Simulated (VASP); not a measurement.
OSZICAR of a VASP run on Cu:

**OSZICAR**
```
       N       E                     dE             d eps       ncg     rms           ort
SDA:   1    -0.228487570418E+00   -0.22849E+00    0.00000E+00    10   0.247E-02   0.000E+00
CGA:   2    -0.229104755190E+00   -0.61718E-03   -0.61747E-03    10   0.165E-02  -0.431E-05
CGA:   3    -0.229211271986E+00   -0.10652E-03   -0.10650E-03    10   0.521E-04  -0.233E-05
CGA:   4    -0.229229109229E+00   -0.17837E-04   -0.17779E-04    10   0.486E-05   0.385E-06
CGA:   5    -0.229230371809E+00   -0.12626E-05   -0.12540E-05    10   0.379E-05   0.171E-06
CGA:   6    -0.229230721979E+00   -0.35017E-06   -0.35138E-06    10   0.380E-06   0.101E-07
   1 F= -.22923072E+00 E0= -.22923072E+00  d E =-.813677E-15  mag=     1.0000
```

Q: Which electronic solver shows in the log?

A: It is steepest descent (the opening step of the all-band solvers) and then all-band conjugate gradients (ALGO = All or Conjugate). The INCAR had ALGO = All.

Q: How was spin treated?

A: Collinear spin (ISPIN = 2): the summary line carries one mag value, 1.00 μB in the cell.

Q: Can the final energy be trusted as converged?

A: The run converged. It stopped with EDIFF = 1E-6, NELM = 200 (PW91 GGA, plane waves, VASP's PBE PAW potentials (set 64)).

The cell is a free atom in a box. The total moment is imposed (NUPDOWN = 1) and fits copper's ground state, 3d¹⁰4s¹, with one unpaired electron.
